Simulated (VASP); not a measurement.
# K3Ag3SbAs (R3m) in VASP: single point with PBE

Aim: the single point of K3Ag3SbAs with PBE.

All numbers are computed with VASP 6.6.1; they aren't measurements. Logs are shortened: lines on timing, memory, paths and dates and some standing lists are left out, and cuts for length are marked.

### 1 The cell of the first run

Symmetry: R3m, No. 160, trigonal system. Conventional cell: a = 6.183 Å, b = 6.183 Å, c = 22.142 Å, α = 90.00°, β = 90.00°, γ = 120.00°. Within 4.6 Å of K (site symmetry 3m) lie 1 Sb at 3.50 Å and 3 As at 3.57 Å and 6 Ag at 3.59 Å and 4 K at 3.95 to 3.96 Å. Within 4.5 Å of K (site symmetry 3m) lie 1 As at 3.39 Å and 3 Sb at 3.57 Å and 6 Ag at 3.75 Å and 4 K at 3.95 to 3.96 Å. Within 5.2 Å of K (site symmetry 3m) lie 3 As at 3.94 Å and 6 K at 3.96 Å and 3 Sb at 3.99 Å and 6 Ag at 3.99 to 4.21 Å. Ag (site symmetry m) has 1 As at 2.58 Å and 1 Sb at 2.73 Å and 4 Ag at 3.06 to 3.13 Å within 3.4 Å. Within 3.4 Å of As (site symmetry 3m) lie 3 Ag at 2.58 Å and 1 K at 3.39 Å. Sb (site symmetry 3m) has 3 Ag at 2.73 Å and 4 K at 3.50 to 3.57 Å within 3.6 Å.

### 2 Single point, PBE

File INCAR:

```
PREC     = Accurate       # precision mode
ENCUT    = 520            # plane-wave cutoff, eV
EDIFF    = 1E-6           # SCF threshold, eV
ISMEAR   = 0              # smearing method
SIGMA    = 0.01           # smearing width, eV
LREAL    = F              # projectors in reciprocal space
LASPH    = T              # aspherical terms in the spheres
NELM     = 80             # most SCF steps
ALGO     = Normal         # electronic algorithm
ISIF     = 2              # what is computed and relaxed
LWAVE    = F              # write WAVECAR
LCHARG   = F              # write CHGCAR
GGA      = PE             # functional
NBANDS   = 45             # bands
```

File KPOINTS:

```
Automatic mesh
0
Gamma
  6 6 6
```

File POSCAR:

```
K3Ag3SbAs
1.0
    6.1825131460      0.0000000000      0.0000000000
    3.0912565730      5.3542134440      0.0000000000
    3.0912565730     -1.7847378150      7.3807213590
K Ag As Sb
3 3 1 1
Direct
    0.1721575544      0.9139212228      0.7417636684
    0.8156994534      0.0921502733      0.2764508199
    0.9944237118      0.5027881441      0.5083644323
    0.5047393861      0.0005615694      0.9899596584
    0.0106019110      0.4946990445      0.9899596584
    0.5047393861      0.4946990445      0.9899596584
    0.5096877606      0.2451561197      0.7354683591
    0.4879508370      0.7560245815      0.2680737445
```

Potentials or basis: VASP PAW PBE potentials, release 64 (K_sv, Ag, As, Sb).

Command:

```sh
> cat potpaw_PBE.64/K_sv/POTCAR potpaw_PBE.64/Ag/POTCAR potpaw_PBE.64/As/POTCAR potpaw_PBE.64/Sb/POTCAR > POTCAR
> mpirun -np 1 vasp_std > vasp.out
```

OUTCAR:

```text
PREC = Accurate
   ENCUT = 520
   EDIFF = 1E-6
   ISMEAR = 0
   LREAL = F
   LASPH = T
   NELM = 80
   ISIF = 2
   GGA = PE

 ion  position               nearest neighbor table
   1  0.172  0.914  0.742-   8 3.50   4 3.59   4 3.59   6 3.59   5 3.59   6 3.59   5 3.59
   2  0.816  0.092  0.276-   8 3.57   8 3.57   8 3.57
   3  0.994  0.503  0.508-
   4  0.505  0.001  0.990-   7 2.58   8 2.73   5 3.06   6 3.06   6 3.13   5 3.13   1 3.59   1 3.59

   5  0.011  0.495  0.990-   7 2.58   8 2.73   6 3.06   4 3.06   6 3.13   4 3.13   1 3.59   1 3.59

   6  0.505  0.495  0.990-   7 2.58   8 2.73   5 3.06   4 3.06   5 3.13   4 3.13   1 3.59   1 3.59

   7  0.510  0.245  0.735-   5 2.58   6 2.58   4 2.58
   8  0.488  0.756  0.268-   5 2.73   6 2.73   4 2.73   1 3.50   2 3.57   2 3.57   2 3.57

  LATTYP: Found a trigonal (rhomboedric) cell.
 ALAT       =     8.1985488988
 COS(alpha) =     0.7156677519

  Lattice vectors:

 A1 = (   0.0000000000,   3.5694756290,   7.3807213590)
 A2 = (  -3.0912565730,  -1.7847378150,   7.3807213590)
 A3 = (   3.0912565730,  -1.7847378150,   7.3807213590)

Analysis of symmetry for initial positions (statically):
=====================================================================
 Subroutine PRICEL returns:
 Original cell was already a primitive cell.

 Routine SETGRP: Setting up the symmetry group for a
 trigonal (rhombohedral) supercell.

 Subroutine GETGRP returns: Found  6 space group operations
 (whereof  6 operations were pure point group operations)
 out of a pool of 12 trial point group operations.

The static configuration has the point symmetry C_3v.

Analysis of symmetry for dynamics (positions and initial velocities):
=====================================================================
 Subroutine PRICEL returns:
 Original cell was already a primitive cell.

 Routine SETGRP: Setting up the symmetry group for a
 trigonal (rhombohedral) supercell.

 Subroutine GETGRP returns: Found  6 space group operations
 (whereof  6 operations were pure point group operations)
 out of a pool of 12 trial point group operations.

The dynamic configuration has the point symmetry C_3v.

 Subroutine INISYM returns: Found  6 space group operations
 (whereof  6 operations are pure point group operations),
 and found     1 'primitive' translations

----------------------------------------------------------------------------------------

                                     Primitive cell

  volume of cell :     244.3203

  direct lattice vectors                    reciprocal lattice vectors
     6.182513146  0.000000000  0.000000000     0.161746522 -0.093384398 -0.090325408
     3.091256573  5.354213444  0.000000000     0.000000000  0.186768796  0.045162704
     3.091256573 -1.784737815  7.380721359     0.000000000  0.000000000  0.135488112

  length of vectors
     6.182513146  6.182513146  8.198548899     0.207463883  0.192151641  0.135488112

  position of ions in fractional coordinates (direct lattice)
     0.172157554  0.913921223  0.741763668
     0.815699453  0.092150273  0.276450820
     0.994423712  0.502788144  0.508364432
     0.504739386  0.000561569  0.989959658
     0.010601911  0.494699045  0.989959658
     0.504739386  0.494699045  0.989959658
     0.509687761  0.245156120  0.735468359
     0.487950837  0.756024582  0.268073745

  ion indices of the primitive-cell ions
   primitive index   ion index
                 1           1
                 2           2
                 3           3
                 4           4
                 5           5
                 6           6
                 7           7
                 8           8

----------------------------------------------------------------------------------------

 KPOINTS: Automatic mesh

Automatic generation of k-mesh.
 Grid dimensions read from file:
 generate k-points for:    6    6    6

 Generating k-lattice:

  Cartesian coordinates                     Fractional coordinates (reciprocal lattice)
     0.026957754 -0.015564066 -0.015054235     0.166666667  0.000000000 -0.000000000
     0.000000000  0.031128133  0.007527117     0.000000000  0.166666667 -0.000000000
     0.000000000  0.000000000  0.022581352     0.000000000  0.000000000  0.166666667

  Length of vectors
     0.034577314  0.032025273  0.022581352

  Shift w.r.t. Gamma in fractional coordinates (k-lattice)
     0.000000000  0.000000000  0.000000000

 Subroutine IBZKPT returns following result:
 ===========================================

 Found     32 irreducible k-points:

 Following reciprocal coordinates:
            Coordinates               Weight
  0.000000  0.000000  0.000000      1.000000
  0.166667  0.000000 -0.000000      6.000000
  0.333333  0.000000 -0.000000      6.000000
  0.500000  0.000000  0.000000      3.000000
  0.000000  0.166667  0.000000      6.000000
  0.333333  0.166667  0.000000     12.000000
[... 16 lines left out ...]
  0.000000  0.333333  0.166667      6.000000
 -0.333333  0.333333  0.166667      6.000000
 [... further k-points ...]
   k-points           NKPTS =     32   k-points in BZ     NKDIM =     32   number of bands    NBANDS=     45
   number of dos      NEDOS =    301   number of ions     NIONS =      8
   total plane-waves  NPLWV = 147456
   dimension x,y,z NGX =    48 NGY =   48 NGZ =   64
   dimension x,y,z NGXF=    96 NGYF=   96 NGZF=  128
   ions per type =               3   3   1   1
   NGX,Y,Z   is equivalent  to a cutoff of  12.91, 12.91, 12.98 a.u.
   NGXF,Y,Z  is equivalent  to a cutoff of  25.81, 25.81, 25.96 a.u.
 SYSTEM =  unknown system
   PREC   = accura    normal or accurate (medium, high low for compatibility)
   ISTART =      0    job   : 0-new  1-cont  2-samecut
   ICHARG =      2    charge: 1-file 2-atom 10-const
   ISPIN  =      1    spin polarized calculation?
   LNONCOLLINEAR =      F non collinear calculations
   LSORBIT =      F    spin-orbit coupling
   LASPH  =      T    aspherical Exc in radial PAW
   ENCUT  =  520.0 eV  38.22 Ry    6.18 a.u.  11.50 11.50 15.24*2*pi/ulx,y,z
   NELM   =     80;   NELMIN=  2; NELMDL= -5     # of ELM steps
   EDIFF  = 0.1E-05   stopping-criterion for ELM
   LREAL  =      F    real-space projection
   EDIFFG = 0.1E-04   stopping-criterion for IOM
   NSW    =      0    number of steps for IOM
   IBRION =     -1    ionic relax: 0-MD 1-quasi-New 2-CG
   NFREE  =      0    steps in history (QN), initial steepest desc. (CG)
   ISIF   =      2    stress and relaxation
   ISYM   =      2    0-nonsym 1-usesym 2-fastsym
   POTIM  = 0.5000    time-step for ionic-motion
   TEBEG  =    0.0;   TEEND  =   0.0 temperature during run
   PSTRESS=    0.0 pullay stress
   NELECT =      70.0000    total number of electrons
   NUPDOWN=      -1.0000    fix difference up-down
   EMIN   =  10.00;   EMAX   =-10.00  energy-range for DOS
   EFERMI =   0.00;   METHOD = LEGACY
   ISMEAR =     0;   SIGMA  =   0.01  broadening in eV -4-tet -1-fermi 0-gaus
   EFERMI_NEDOS =   21; number of points for ismear=-14 and -15
   IALGO  =     38    algorithm
   IMIX   =      4    mixing-type and parameters
     AMIX     =   0.40;   BMIX     =  1.00
     AMIX_MAG =   1.60;   BMIX_MAG =  1.00
  volume/ion in A,a.u.               =      30.54       206.09
  Fermi-wavevector in a.u.,A,eV,Ry     =   1.079247  2.039482 15.847724  1.164775
  Thomas-Fermi vector in A             =   2.215207
   LORBIT       =      0    0 simple, 1 ext, 2 COOP (PROOUT), +10 PAW based schemes
   GGA     = PE    functional components
   LHFCALC =     F    Hartree Fock is set to
   AEXX    =    0.0000 exact exchange contribution
   IVDW    =     0    specifies the selected vdW correction
   LEPSILON=     F    determine dielectric tensor
   LRPA    =     F    only Hartree local field effects (RPA)
 non-spin polarized calculation
 Gauss-broadening in eV      SIGMA  =   0.01
  energy-cutoff  :      520.00
  volume of cell :      244.32
 maximum number of plane-waves:      6618
 NGX is ok and might be reduce to    48
   NGX = 23   NGY = 23   NGZ = 31

 number of electron      70.0000003 magnetization

 Free energy of the ion-electron system (eV)
  ---------------------------------------------------
  ext. energy  EPLUGINS =         0.00000000
  ---------------------------------------------------
  free energy    TOTEN  =       -23.00967774 eV

  energy without entropy =      -23.00967774  energy(sigma->0) =      -23.00967774

 E-fermi :   2.4497     XC(G=0):  -8.5237

 val. band max:        2.3483536131   @ k =   0.0000   0.0000   0.5000
 cond. band min:       3.6389573440   @ k =   0.0000   0.0000   0.0000
 fundamental gap:      1.2906037309
 Fermi energy:         2.4497435480

 k-point     1 :       0.0000    0.0000    0.0000
  band No.  band energies     occupation
      1     -28.4722      2.00000
      2     -27.9020      2.00000
      3     -27.8503      2.00000
      4     -11.9750      2.00000
      5     -11.9750      2.00000
      6     -11.9373      2.00000
[... 37 lines left out ...]
     44       7.9021      0.00000
     45       8.2558      0.00000

 k-point     2 :       0.1667    0.0000   -0.0000
  band No.  band energies     occupation
      1     -28.4721      2.00000
      2     -27.9020      2.00000
      3     -27.8503      2.00000
      4     -11.9765      2.00000
      5     -11.9762      2.00000
      6     -11.9386      2.00000
[... 37 lines left out ...]
     44       7.6240      0.00000
     45       7.6424      0.00000

 k-point     3 :       0.3333    0.0000   -0.0000
  band No.  band energies     occupation
      1     -28.4720      2.00000
      2     -27.9020      2.00000
      3     -27.8504      2.00000
      4     -11.9799      2.00000
      5     -11.9788      2.00000
      6     -11.9409      2.00000
[... 37 lines left out ...]
     44       7.5818      0.00000
     45       7.9530      0.00000

 k-point     4 :       0.5000    0.0000    0.0000
  band No.  band energies     occupation
      1     -28.4719      2.00000
      2     -27.9020      2.00000
      3     -27.8504      2.00000
      4     -11.9818      2.00000
      5     -11.9800      2.00000
      6     -11.9420      2.00000
[... 901 lines left out ...]
     44       7.6152      0.00000
     45       7.7914      0.00000

 k-point    23 :       0.0000    0.3333    0.1667
  band No.  band energies     occupation
      1     -28.4720      2.00000
      2     -27.9020      2.00000
      3     -27.8504      2.00000
      4     -11.9804      2.00000
      5     -11.9785      2.00000
      6     -11.9408      2.00000
[... 37 lines left out ...]
     44       6.9998      0.00000
     45       7.8004      0.00000

 k-point    24 :      -0.3333    0.3333    0.1667
  band No.  band energies     occupation
      1     -28.4719      2.00000
      2     -27.9020      2.00000
      3     -27.8504      2.00000
      4     -11.9822      2.00000
      5     -11.9816      2.00000
      6     -11.9424      2.00000
[... 37 lines left out ...]
     44       7.6410      0.00000
     45       7.8851      0.00000

 [... further k-points ...]

------------------------ aborting loop because EDIFF is reached ----------------------------------------

  FORCE on cell =-STRESS in cart. coord.  units (eV):
  Direction    XX          YY          ZZ          XY          YZ          ZX
  --------------------------------------------------------------------------------------
  -------------------------------------------------------------------------------------
  Total       -0.0265677     -0.0265677      0.0218489      0.0000000     -0.0000000     -0.0000000
  in kB       -0.1742228     -0.1742228      0.1432782      0.0000000     -0.0000000     -0.0000000
  external PRESSURE =      -0.0683892 kB  Pullay stress =       0.0000000 kB

 VOLUME and BASIS-vectors are now :
 -----------------------------------------------------------------------------
  energy-cutoff  :      520.00
  volume of cell :      244.32
      direct lattice vectors                 reciprocal lattice vectors
     6.182513146  0.000000000  0.000000000     0.161746522 -0.093384398 -0.090325408
     3.091256573  5.354213444  0.000000000     0.000000000  0.186768796  0.045162704
     3.091256573 -1.784737815  7.380721359     0.000000000  0.000000000  0.135488112

 POSITION                                       TOTAL-FORCE (eV/Angst)
 -----------------------------------------------------------------------------------
      6.18251      3.56948      5.47475        -0.000000      0.000000     -0.009628
      6.18251     -0.00000      2.04041        -0.000000      0.000000     -0.000744
      9.27377      1.78474      3.75210        -0.000000     -0.000000      0.002876
      6.18251     -1.76381      7.30662        -0.000000     -0.007075      0.013166
      4.65501      0.88191      7.30662        -0.006127      0.003538      0.013166
      7.71002      0.88191      7.30662         0.006127      0.003538      0.013166
      6.18251     -0.00000      5.42829        -0.000000      0.000000     -0.016303
      6.18251      3.56948      1.97858        -0.000000      0.000000     -0.015698
 -----------------------------------------------------------------------------------
    total drift:                                0.000000     -0.000001     -0.000943

  FREE ENERGIE OF THE ION-ELECTRON SYSTEM (eV)
  ---------------------------------------------------
  free  energy   TOTEN  =       -23.0096777381 eV

  energy  without entropy=      -23.0096777381  energy(sigma->0) =      -23.00967774
```

It took 8.2 min on 1 thread of Intel Xeon Platinum 8259CL at 2.50GHz (Skylake/Cascade Lake), shared host; peak memory 0.6 GiB.

Results:

- Free energy: -23.0097 eV
- Pressure: 0.0 GPa
- Largest force: 0.016 eV/Å
- Band gap on the k mesh: 1.29 eV (least direct gap 1.30 eV)

Forces on the atoms (eV/Å):
```
K    0.000  0.000 -0.010
K    0.000  0.000 -0.001
K    0.000  0.000  0.003
Ag   0.000 -0.007  0.013
Ag  -0.006  0.004  0.013
Ag   0.006  0.004  0.013
As   0.000  0.000 -0.016
Sb   0.000  0.000 -0.016
```

Levels at points of the mesh, in eV from the valence-band top:
| k point | band 33 | band 34 | band 35 | band 36 | band 37 | band 38 |
| --- | --- | --- | --- | --- | --- | --- |
| (0.00, 0.00, 0.00) | -0.66 | -0.21 | -0.21 | 1.29 | 1.66 | 2.36 |
| (0.50, 0.00, 0.00) | -0.36 | -0.20 | -0.03 | 1.33 | 2.06 | 2.39 |
| (0.00, 0.50, 0.00) | -0.84 | -0.54 | -0.48 | 1.89 | 3.14 | 3.39 |
| (0.00, 0.00, 0.50) | -0.87 | 0.00 | 0.00 | 1.30 | 2.24 | 2.24 |

Caveat: spin-orbit coupling is left out, which moves the levels of the heavy elements.
